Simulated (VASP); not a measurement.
OSZICAR of a VASP run on InN (space group F-43m):

### OSZICAR
```
       N       E                     dE             d eps       ncg     rms          rms(c)
DAV:   1     0.116615983506E+03    0.11662E+03   -0.79435E+03  3186   0.158E+03
DAV:   2    -0.379144786888E+01   -0.12041E+03   -0.11410E+03  3465   0.342E+02
DAV:   3    -0.127189139980E+02   -0.89275E+01   -0.88381E+01  3750   0.998E+01
DAV:   4    -0.129247564160E+02   -0.20584E+00   -0.20565E+00  3607   0.161E+01
DAV:   5    -0.129326070479E+02   -0.78506E-02   -0.78503E-02  4077   0.290E+00    0.107E+01
DAV:   6    -0.105814020412E+02    0.23512E+01   -0.79827E+00  4685   0.534E+01    0.636E+00
DAV:   7    -0.105766157255E+02    0.47863E-02   -0.54272E-01  3146   0.873E+00    0.238E+00
DAV:   8    -0.105624288404E+02    0.14187E-01   -0.64347E-02  3760   0.284E+00    0.683E-01
DAV:   9    -0.105590582607E+02    0.33706E-02   -0.73552E-03  4750   0.176E+00    0.183E-01
DAV:  10    -0.105593964454E+02   -0.33818E-03   -0.12870E-03  3305   0.330E-01    0.885E-02
DAV:  11    -0.105594372930E+02   -0.40848E-04   -0.59268E-05  4026   0.884E-02    0.252E-02
DAV:  12    -0.105594379801E+02   -0.68703E-06   -0.26251E-05  3318   0.428E-02    0.143E-02
DAV:  13    -0.105594370688E+02    0.91127E-06   -0.25736E-06  3251   0.271E-02
   1 F= -.10559437E+02 E0= -.10559107E+02  d E =-.660729E-03
```

Question: Which electronic solver shows in the log?

Answer: It is blocked Davidson (ALGO = Normal, or the opening steps of other solvers). The INCAR had ALGO = Normal.

Question: Can the final energy be trusted as converged?

Answer: The run converged. It stopped with EDIFF = 1E-6, NELM = 100 (PBE GGA, plane waves, VASP's PBE PAW potentials (set 64)).

The structure comes from a computed database's InN entry; how it stands against other phases isn't given here. The cell was not relaxed at this level and is strongly compressed: the run gives a pressure of about 12.6 GPa, so the energy is not that of the equilibrium crystal.
